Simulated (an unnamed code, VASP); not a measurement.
# GeCl2: VASP beside the unnamed code

Aim: how closely do two programs agree when they are given the same cell, functional and k mesh? The cell is generated by rule, not measured, and may not be a known phase. The cell is taken from a series of runs on this material, whose earlier steps may have relaxed, scaled, displaced or heated it; both programs get it as it stands.

Method: plane waves, with VASP 6.6.1 beside it; PBEsol, in the unnamed code.

The structure was built from a prototype and need not be the compound's stable phase.

### 1. Set-up

The structure is orthorhombic, space group Pmma (No. 51). Conventional cell: a = 12.980 Å, b = 4.589 Å, c = 4.589 Å, α = 90.00°, β = 90.00°, γ = 90.00°. Nearest to Ge lie 8 Cl at 2.73 to 2.89 Å. Ge has 6 Cl at 2.39 to 2.84 Å nearest. Cl has 4 Ge at 2.73 to 2.89 Å nearest. Cl has 3 Ge at 2.39 to 2.82 Å nearest. Farther neighbours and most contacts between anions are not listed.

Coordinates:

```cif
data_structure
_symmetry_space_group_name_H-M 'P 1'
_symmetry_Int_Tables_number 1
_cell_length_a 4.5890
_cell_length_b 4.5890
_cell_length_c 12.9798
_cell_angle_alpha 90.000
_cell_angle_beta 90.000
_cell_angle_gamma 90.000
_cell_volume 273.35
loop_
_atom_site_label
_atom_site_type_symbol
_atom_site_fract_x
_atom_site_fract_y
_atom_site_fract_z
_atom_site_occupancy
Ge1 Ge 0.50000 0.50000 0.75000 1
Ge2 Ge 0.50000 0.50000 0.25000 1
Ge3 Ge 0.06973 0.00000 0.50000 1
Ge4 Ge 0.93027 0.00000 0.00000 1
Cl5 Cl 0.02194 0.50000 0.87500 1
Cl6 Cl 0.97806 0.50000 0.37500 1
Cl7 Cl 0.45272 0.00000 0.62500 1
Cl8 Cl 0.54728 0.00000 0.12500 1
Cl9 Cl 0.02194 0.50000 0.12500 1
Cl10 Cl 0.97806 0.50000 0.62500 1
Cl11 Cl 0.54728 0.00000 0.87500 1
Cl12 Cl 0.45272 0.00000 0.37500 1
```

### 2. VASP: single point, PBEsol

A single point takes one fixed geometry, so differences don't come from the geometry; what else differs is listed under the comparison.

Lines of VASP's logs that name or quote its potential files are left out.

Contents of INCAR:

```
SYSTEM = GeCl2
PREC = Accurate
ENCUT = 500
EDIFF = 1E-06
NELM = 120
ISMEAR = 0
SIGMA = 0.02
LREAL = .FALSE.
ALGO = Normal
GGA = PS
NBANDS = 69
LORBIT = 11
LWAVE = .FALSE.
LCHARG = .FALSE.
ISIF = 2
LASPH = .TRUE.
GGA_COMPAT = .FALSE.
EFERMI = MIDGAP
KPAR = 2
```

Contents of POSCAR:

```
GeCl2
1.0
    0.0000000000     -3.2449479433     -3.2449479433
    0.0000000000      3.2449479433     -3.2449479433
   12.9797917732      0.0000000000      0.0000000000
Ge Cl
4 8
Direct
    0.5000000000      0.5000000000      0.7500000000
    0.5000000000      0.5000000000      0.2500000000
    0.0697312172      0.0000000000      0.5000000000
    0.9302687828      0.0000000000      0.0000000000
    0.0219389803      0.5000000000      0.8750000000
    0.9780610197      0.5000000000      0.3750000000
    0.4527210215      0.0000000000      0.6250000000
    0.5472789785      0.0000000000      0.1250000000
    0.0219389803      0.5000000000      0.1250000000
    0.9780610197      0.5000000000      0.6250000000
    0.5472789785      0.0000000000      0.8750000000
    0.4527210215      0.0000000000      0.3750000000
```

Contents of KPOINTS:

```
Automatic mesh
0
Gamma
6 6 2
0 0 0
```

PAW data sets: Ge_d and Cl (PBE family, release 64).

The run is started by

```console
$ mpirun -np 2 vasp_std
```

Numbers of over 12 decimals in the logs are rounded to 6 here.

What it wrote:

```text
[banner, memory and clock lines left out]
running    2 mpi-ranks, on    1 nodes
 distrk:  each k-point on    1 cores,    2 groups
 distr:  one band on    1 cores,    1 groups

 POSCAR found type information on POSCAR GeCl
 POSCAR found :  2 types and      12 ions
|                                                                             |
|               ----> ADVICE to this user running VASP <----                  |
|                                                                             |
|     You enforced a specific xc type in the INCAR file but a different       |
|     [... a line on the potential file left out ...]
|     I HOPE YOU KNOW WHAT YOU ARE DOING!                                     |
|                                                                             |

 LDA part: xc-table for (Slater+PW92), standard interpolation
 POSCAR, INCAR and KPOINTS ok, starting setup
 FFT: planning ... GRIDC
 FFT: planning ... GRID_SOFT
 FFT: planning ... GRID
 WAVECAR not read
 entering main loop
       N       E                     dE             d eps       ncg     rms          rms(c)
DAV:   1     0.152609211401E+04    0.15261E+04   -0.45469E+04  5985   0.299E+03
DAV:   2     0.307476049679E+03   -0.12186E+04   -0.11526E+04  4480   0.947E+02
DAV:   3    -0.127523529998E+02   -0.32023E+03   -0.30232E+03  5251   0.240E+02
DAV:   4    -0.435868190506E+02   -0.30834E+02   -0.30120E+02  5120   0.870E+01
DAV:   5    -0.449365213009E+02   -0.13497E+01   -0.13397E+01  5269   0.179E+01    0.130E+01
DAV:   6    -0.433558466416E+02    0.15807E+01   -0.26203E+00  6166   0.884E+00    0.802E+00
DAV:   7    -0.433020482466E+02    0.53798E-01   -0.12128E+00  6001   0.401E+00    0.241E+00
DAV:   8    -0.432869207780E+02    0.15127E-01   -0.29156E-01  5735   0.317E+00    0.387E-01
DAV:   9    -0.432833441069E+02    0.35767E-02   -0.23320E-02  5985   0.105E+00    0.155E-01
DAV:  10    -0.432838308750E+02   -0.48677E-03   -0.20041E-03  5475   0.186E-01    0.100E-01
DAV:  11    -0.432841279020E+02   -0.29703E-03   -0.47963E-04  5519   0.113E-01    0.330E-02
DAV:  12    -0.432841089610E+02    0.18941E-04   -0.99079E-05  5649   0.507E-02    0.128E-02
DAV:  13    -0.432841200753E+02   -0.11114E-04   -0.14825E-05  4284   0.127E-02    0.495E-03
DAV:  14    -0.432841243920E+02   -0.43167E-05   -0.42586E-06  4002   0.876E-03    0.312E-03
DAV:  15    -0.432841252122E+02   -0.82018E-06   -0.10633E-06  3503   0.494E-03
   1 F= -.43284125E+02 E0= -.43284125E+02  d E =0.000000E+00
```

Parts of OUTCAR (step 2):

```text
ion  position               nearest neighbor table
   1  0.500  0.500  0.750-   5 2.73  10 2.73
   2  0.500  0.500  0.250-   6 2.73   9 2.73
   3  0.070  0.000  0.500-   7 2.39  12 2.39
   4  0.930  0.000  0.000-   8 2.39  11 2.39
   5  0.022  0.500  0.875-   1 2.73
   6  0.978  0.500  0.375-   2 2.73
   7  0.453  0.000  0.625-   3 2.39
   8  0.547  0.000  0.125-   4 2.39
   9  0.022  0.500  0.125-   2 2.73
  10  0.978  0.500  0.625-   1 2.73
  11  0.547  0.000  0.875-   4 2.39
  12  0.453  0.000  0.375-   3 2.39

  LATTYP: Found a simple tetragonal cell.
 ALAT       =     4.5890493906
 C/A-ratio  =     2.8284271247

 Subroutine GETGRP returns: Found  8 space group operations
 (whereof  4 operations were pure point group operations)

The static configuration has the point symmetry C_2v.
 The point group associated with its full space group is D_2h.

 Found     32 irreducible k-points:

   k-points           NKPTS =     32   k-points in BZ     NKDIM =     32   number of bands    NBANDS=     69

   dimension x,y,z NGX =    36 NGY =   36 NGZ =   96
   dimension x,y,z NGXF=    72 NGYF=   72 NGZF=  192

   ENCUT  =  500.0 eV  36.75 Ry    6.06 a.u.   8.37  8.37 23.67*2*pi/ulx,y,z

   NELECT =     112.0000    total number of electrons

 k-points in reciprocal lattice and weights: Automatic mesh
   0.00000000  0.00000000  0.00000000       0.014
   0.16666667  0.00000000  0.00000000       0.028
   0.00000000  0.16666667  0.00000000       0.028
   0.33333333  0.00000000  0.00000000       0.028
   0.00000000  0.33333333  0.00000000       0.028
   0.50000000  0.00000000  0.00000000       0.014
   0.00000000  0.50000000  0.00000000       0.014
   0.16666667  0.16666667  0.00000000       0.056
   0.33333333  0.16666667  0.00000000       0.056
[...]
-0.33333333  0.50000000  0.50000000       0.028
   0.50000000  0.50000000  0.50000000       0.014

 average (electrostatic) potential at core
       1 -76.3539       2 -76.3539       3 -75.8163       4 -75.8163       5 -92.0442
       6 -92.0442       7 -92.5154       8 -92.5154       9 -92.0442      10 -92.0442
      11 -92.5154      12 -92.5154

 E-fermi :   3.5272

 k-point     1 :       0.0000    0.0000    0.0000
  band No.  band energies     occupation
    ...
     52       1.4183      2.00000
     53       1.5068      2.00000
     54       1.5203      2.00000
     55       1.5947      2.00000
     56       1.9207      2.00000
     57       4.5127      0.00000
     58       4.5957      0.00000
     59       4.8730      0.00000
     60       5.3925      0.00000
     61       5.6104      0.00000
    ...

 k-point     2 :       0.1667    0.0000    0.0000
  band No.  band energies     occupation
    ...
     52       1.4019      2.00000
     53       1.4498      2.00000
     54       1.6236      2.00000
     55       1.8757      2.00000
     56       1.9451      2.00000
     57       4.7645      0.00000
     58       5.0520      0.00000
     59       5.3056      0.00000
     60       5.4346      0.00000
     61       6.0281      0.00000
    ...

 k-point     3 :       0.0000    0.1667    0.0000
  band No.  band energies     occupation
    ...
     52       1.3326      2.00000
     53       1.5649      2.00000
     54       1.6322      2.00000
     55       1.8748      2.00000
     56       2.0116      2.00000
     57       4.6950      0.00000
     58       4.9877      0.00000
     59       5.2741      0.00000
     60       5.4402      0.00000
     61       6.0559      0.00000
    ...

  Total        2.0939210      3.7433167      3.7433167      0.0000000      0.5583965      0.0000000
  in kB       12.2731962     21.9408761     21.9408761      0.0000000      3.2729553      0.0000000
  external PRESSURE =      18.7183161 kB  Pullay stress =       0.0000000 kB

  energy-cutoff  :      500.00
  volume of cell :      273.35
      direct lattice vectors                 reciprocal lattice vectors
     0.000000000 -3.244947943 -3.244947943     0.000000000 -0.154085677 -0.154085677
     0.000000000  3.244947943 -3.244947943     0.000000000  0.154085677 -0.154085677
    12.979791773  0.000000000  0.000000000     0.077042838  0.000000000  0.000000000

 POSITION                                       TOTAL-FORCE (eV/Angst)
 -----------------------------------------------------------------------------------
      9.73484      0.00000     -3.24495        -0.000000     -0.000000     -0.000000
      3.24495      0.00000     -3.24495        -0.000000     -0.000000     -0.000000
      6.48990     -0.22627     -0.22627        -0.000000      0.564871      0.564871
      0.00000     -3.01867     -3.01867        -0.000000     -0.564871     -0.564871
     11.35732      1.55128     -1.69366        -0.117495     -0.064543     -0.064543
      4.86742     -1.55128     -4.79623        -0.117495      0.064543      0.064543
      8.11237     -1.46906     -1.46906         0.434704     -0.365640     -0.365640
      1.62247     -1.77589     -1.77589         0.434704      0.365640      0.365640
      1.62247      1.55128     -1.69366         0.117495     -0.064543     -0.064543
      8.11237     -1.55128     -4.79623         0.117495      0.064543      0.064543
     11.35732     -1.77589     -1.77589        -0.434704      0.365640      0.365640
      4.86742     -1.46906     -1.46906        -0.434704     -0.365640     -0.365640
 -----------------------------------------------------------------------------------
    total drift:                                0.000000     -0.000000     -0.000000

  FREE ENERGIE OF THE ION-ELECTRON SYSTEM (eV)
  ---------------------------------------------------
  free  energy   TOTEN  =       -43.2841252122 eV

  energy  without entropy=      -43.2841252122  energy(sigma->0) =      -43.28412521

 total charge
# of ion       s       p       d       tot
------------------------------------------
    1        1.428   0.463  10.017  11.907
    2        1.428   0.463  10.017  11.907
    3        1.411   0.575  10.041  12.027
    4        1.411   0.575  10.041  12.027
    5        1.600   3.467   0.000   5.067
    6        1.600   3.467   0.000   5.067
    7        1.601   3.481   0.000   5.081
    8        1.601   3.481   0.000   5.081
    9        1.600   3.467   0.000   5.067
   10        1.600   3.467   0.000   5.067
   11        1.601   3.481   0.000   5.081
   12        1.601   3.481   0.000   5.081
--------------------------------------------------
tot         18.480  29.868  40.114  88.462

[... 3 further parts left out ...]
```

The run ends at a pressure of 1.87 GPa, with forces up to 0.80 eV/Å.

### 3. The unnamed code: single point, PBEsol

The unnamed code runs on its default PAW (the set named soft_2) files.

The same cell, functional, mesh and smearing now go to the unnamed code, which takes its cutoff from its data sets.

Contents of input.yaml:

```yaml
crystal:
  lattice:
    - [0.0, -3.2449479433, -3.2449479433]
    - [0.0, 3.2449479433, -3.2449479433]
    - [12.9797917732, 0.0, 0.0]
  atoms:
    - { symbol: Ge, position: [0.5, 0.5, 0.75] }
    - { symbol: Ge, position: [0.5, 0.5, 0.25] }
    - { symbol: Ge, position: [0.0697312172, 0.0, 0.5] }
    - { symbol: Ge, position: [-0.0697312172, 0.0, 0.0] }
    - { symbol: Cl, position: [0.0219389803, 0.5, 0.875] }
    - { symbol: Cl, position: [-0.0219389803, 0.5, 0.375] }
    - { symbol: Cl, position: [0.4527210215, 0.0, 0.625] }
    - { symbol: Cl, position: [0.5472789785, 0.0, 0.125] }
    - { symbol: Cl, position: [0.0219389803, 0.5, 0.125] }
    - { symbol: Cl, position: [-0.0219389803, 0.5, 0.625] }
    - { symbol: Cl, position: [0.5472789785, 0.0, 0.875] }
    - { symbol: Cl, position: [0.4527210215, 0.0, 0.375] }
kpoints:
  mp_grid: { grid: [6, 6, 2] }
hamiltonian:
  xc: pbesol
scf:
  occupations: { method: gaussian, width: 0.02 }
output:
  forces: true
  stress: true
  eigenvalues: true
```

The run is started by

```console
$ dft run input.yaml --threads 4 --pin off --max-ram 7168MiB --backend cpu --events-out ev --progress --plain --runs-dir out
```

What it wrote:

```text
Engine: dft, aarch64-unknown-linux-gnu
Pseudopotentials: kind: paw
Pseudopotential: Ge, paw, valence charge 14, recommended cutoff 420 eV (normal), Ge.paw
Pseudopotential: Cl, paw, valence charge 7, recommended cutoff 420 eV (normal), Cl.paw
Functional definition: PBEsol
  exchange = pbesol_x
  correlation = pbesol_c
Crystal: 12 atoms, lattice volume = 273.346 Å³
Basis set: ecut = 420 eV, 5363 PW (Γ), exchange–correlation on 64×64×180 points (8 copies of the dense FFT grid, shifted against one another)
Bands: 68, of which v1, the nominal top of the filled ones, is band 56 counted from 1 (55 counted from 0)
Symmetry: 8 space group operations
Space group: Pmma (ITA 51), of the structure as read, at distance tolerance 6.5e-5 Å
k-points: 32 of 72
Non-local potential: Ge, projectors of the file, l = 0: 2, l = 1: 2, l = 2: 3, l = 3: 1
Non-local potential: Cl, projectors of the file, l = 0: 2, l = 1: 2, l = 2: 2
PAW form: soft (Blöchl's): semilocal exchange-correlation on the pseudo side does not see the compensation charge
PAW frozen core: Ge, regenerated for the run's functional, and the local potential with it (the file was generated under x = pbe(κ = 0.804, μ = 0.219515), c = pbe(β = 0.066725))
PAW frozen core: Cl, regenerated for the run's functional, and the local potential with it (the file was generated under x = pbe(κ = 0.804, μ = 0.219515), c = pbe(β = 0.066725))
PAW one-centre angular grid: Ge, 590 points (default); XC on 64 Gauss nodes
PAW one-centre angular grid: Cl, 110 points (default); XC on 64 Gauss nodes
Initial density: superposition of atomic densities (neutral atoms: chi_scale 0, normalization atom), corrected by the library's trained network
Initial wavefunctions: pseudopotential atomic-orbital guess
Functional: x = pbesol(κ = 0.804, μ = 0.123457), c = pbesol(β = 0.046)
SCF iter   1: F=—  HF=-25508.079875 eV  |F-HF|=—  |Δ(HF+E_count)|=         —  Δρ=4.47e-3  dr2=7.95e-2  ethr=1.77e-3  ⟨swp⟩=6.5  Hψ=8103  notcnv=0
preconditioner: auto → Resta (q_TF=auto, 2.351 Å⁻¹)  ε∞=3.1  [insulator: Δε(μ)=1.910 eV  Ē_g=16.243 eV  σ=0.020 eV  W_gap=1.00  n_scr=56 (ndim 8)  ℏωp=23.8 eV  f_vac=0.081  D(μ)=0.00/eV (n_scr^D=0)  ε∞_Penn≈3.1]
SCF iter   2: F=—  HF=-25508.055877 eV  |F-HF|=—  |Δ(HF+E_count)|=   2.40e-2  Δρ=1.53e-3  dr2=6.68e-3  ethr=7.10e-5  ⟨swp⟩=2.1  Hψ=3542  notcnv=0  defer=196
SCF iter   3: F=—  HF=-25508.056364 eV  |F-HF|=—  |Δ(HF+E_count)|=   4.87e-4  Δρ=5.54e-4  dr2=6.46e-4  ethr=5.96e-6  ⟨swp⟩=2.1  Hψ=3243  notcnv=0  defer=100
automatic band count: iteration 3 solves 65 bands in place of 68: the levels show a gap, and the empty bands left out lie too high to hold charge; the band table lists the bands solved (type scf.n_extra_bands for more)
SCF iter   4: F=—  HF=-25508.057040 eV  |F-HF|=—  |Δ(HF+E_count)|=   6.76e-4  Δρ=1.42e-4  dr2=6.65e-5  ethr=5.77e-7  ⟨swp⟩=2.0  Hψ=3786  notcnv=0  defer=100
SCF iter   5: F=—  HF=-25508.057204 eV  |F-HF|=—  |Δ(HF+E_count)|=   1.64e-4  Δρ=4.79e-5  dr2=1.09e-5  ethr=5.94e-8  ⟨swp⟩=2.0  Hψ=3761  notcnv=0  defer=100
SCF iter   6: F=—  HF=-25508.057234 eV  |F-HF|=—  |Δ(HF+E_count)|=   2.98e-5  Δρ=1.67e-5  dr2=1.43e-6  ethr=9.76e-9  ⟨swp⟩=2.0  Hψ=3770  notcnv=0  defer=100
SCF iter   7: F=—  HF=-25508.057238 eV  |F-HF|=—  |Δ(HF+E_count)|=   4.09e-6  Δρ=5.58e-6  dr2=1.32e-7  ethr=1.28e-9  ⟨swp⟩=2.0  Hψ=3671  notcnv=0  defer=100
SCF iter   8: F=-25508.057238 eV  HF=-25508.057238 eV  |F-HF|=1.19e-8  |Δ(HF+E_count)|=   1.88e-7  Δρ=1.48e-6  dr2=7.49e-9  ethr=8.93e-11  ⟨swp⟩=8.2  Hψ=7850  notcnv=0
SCF 1 converged in 8 iterations: F = -25508.057238 eV  dr2 = 7.49e-9
  greatest PAW one-centre occupation: 0.999 electrons in one spin orbital (limit 2), on the Ge atom at site 3 (counted from 0), in its partial waves of l = 2
SCF converged after 8 iterations
Free energy (F): -25508.057238 eV
Harris-Foulkes:  -25508.057238 eV  (|F-HF|=1.19e-8)
Internal energy: -25508.057238 eV  (E = F + TS)
E sigma→0 (E₀):  -25508.057238 eV
Fermi energy:    5.597913 eV
--- Per-component energies (eV) ---
  E_band       = -856.019956
  E_kinetic    = 1721.193295
  E_local      = -12275.654551  (includes V_loc(G=0)·N_el)
  E_nonlocal   = 1885.004747
  E_hartree    = 5105.139856
  E_xc         = -1144.725230
  E_vxc        = -1224.864169  (∫ρ·V_xc dr)
  E_paw        = -13018.488921  (= ΣΔE_a)
  E_vpaw       = -1171.979718  (= ΣTr[D̂ρ^β])
  E_aug_tail   = 0.001864  (compensation charges beyond the density's cutoff)
  E_ewald      = -7784.827500
  E_core_change = 4.299202  (= ΣΔE_core)
  E_smearing   = -0.000000  (= −TS)
  E_closure    = 0.000000  (closes the sum)
  Σ components = -25508.057238   (vs F -25508.057238, Δ=0.00e0)
--- Forces (eV/Å), atoms counted from 1 ---
  atom   1  Ge     0.00000000     0.00000000     0.00000000
  atom   2  Ge     0.00000000     0.00000000     0.00000000
  atom   3  Ge     0.00000000     0.56410152     0.56410152
  atom   4  Ge     0.00000000    -0.56410152    -0.56410152
  atom   5  Cl    -0.11643891    -0.06346527    -0.06346527
  atom   6  Cl    -0.11643891     0.06346527     0.06346527
  atom   7  Cl     0.43576390    -0.36468749    -0.36468749
  atom   8  Cl     0.43576390     0.36468749     0.36468749
  atom   9  Cl     0.11643891    -0.06346527    -0.06346527
  atom  10  Cl     0.11643891     0.06346527     0.06346527
  atom  11  Cl    -0.43576390     0.36468749     0.36468749
  atom  12  Cl    -0.43576390    -0.36468749    -0.36468749
  max |Σ_I F_I| component: 1.11e-16 eV/Å
--- Stress (GPa, compression-positive) ---
        1.280085       0.000000       0.000000
        0.000000       2.249751       0.334440
        0.000000       0.334440       2.249751
  P = ⅓ Tr σ = 1.9265 GPa (19.265 kbar)
--- Band table (eV; the first three rows and the last of 32) ---
  k-point 0: bands = [... 52 lower, 3.5833, 3.5908, 3.6703, 3.9964, 6.5843, 6.6636, 6.9443, 7.4575, ... 5 higher]
  k-point 1: bands = [... 52 lower, 3.5732, 3.5732, 3.6720, 3.6720, 6.7556, 6.7556, 7.0975, 7.0975, ... 5 higher]
  k-point 2: bands = [... 52 lower, 3.6357, 3.7075, 3.9504, 4.0825, 6.7636, 7.0586, 7.3438, 7.5054, ... 5 higher]
  k-point 31: bands = [... 52 lower, 3.8922, 3.8922, 3.9655, 3.9655, 7.7762, 7.7762, 7.8141, 7.8141, ... 5 higher]
```

Wall time 6.1 s (4 threads of Arm Neoverse V2, shared host); peak memory 0.95 GiB.

The run ends at a pressure of 1.93 GPa, with forces up to 0.80 eV/Å.

### 4. Differences

Known differences besides the potentials themselves: the cutoff is 420 eV in the unnamed code and 500 eV in VASP; the unnamed code makes its cores anew for this functional, VASP keeps those of its PBE data sets. Total energies have different zeros and are not compared.

Compared:

| quantity | unnamed code | VASP | difference |
| --- | --- | --- | --- |
| pressure (GPa) | 1.93 | 1.87 | +0.05 |
| gap on the k mesh (eV) | 1.973 | 1.971 | +0.002 |

Forces on 9 of the 12 atoms, those with the largest forces and the largest differences (eV/Å; atoms numbered as in POSCAR):

| atom | unnamed code x, y, z | VASP x, y, z |
| --- | --- | --- |
| Ge3 | 0.000, 0.564, 0.564 | 0.000, 0.565, 0.565 |
| Ge4 | 0.000, -0.564, -0.564 | 0.000, -0.565, -0.565 |
| Cl6 | -0.116, 0.063, 0.063 | -0.117, 0.065, 0.065 |
| Cl7 | 0.436, -0.365, -0.365 | 0.435, -0.366, -0.366 |
| Cl8 | 0.436, 0.365, 0.365 | 0.435, 0.366, 0.366 |
| Cl9 | 0.116, -0.063, -0.063 | 0.117, -0.065, -0.065 |
| Cl10 | 0.116, 0.063, 0.063 | 0.117, 0.065, 0.065 |
| Cl11 | -0.436, 0.365, 0.365 | -0.435, 0.366, 0.366 |
| Cl12 | -0.436, -0.365, -0.365 | -0.435, -0.366, -0.366 |

The forces differ by 0.9 meV/Å r.m.s., which is 0.3 % of the r.m.s. force of 0.298 eV/Å (both taken over all components). A gap on the mesh is an upper bound, since the band edges may lie between its points.

### 5. What came out

| Item | Value |
| --- | --- |
| r.m.s. force difference (single point, PBEsol) | 0.30 % of the r.m.s. force |

What this shows: The r.m.s. force difference is 0.30 % of the r.m.s. force (single point, PBEsol), within the 3 % picked in this series as the mark of a large difference. How closely two codes agree says nothing of how well the functional describes the real material.

[Lines on the potential files, build, host, timing and source positions are cut from VASP's logs without a mark.]

[Logs are printed without paths, hosts, clocks, repeated set-up lines and the standing remarks that a program may print on its own settings, such as how far it seeks lower states.]

[Hosts, paths, dates, database ids (printed as entryN), source tags and the programs' standing remarks are cut or masked in the printed files.]

[VASP runs that did not converge can be left out without a line of their own.]
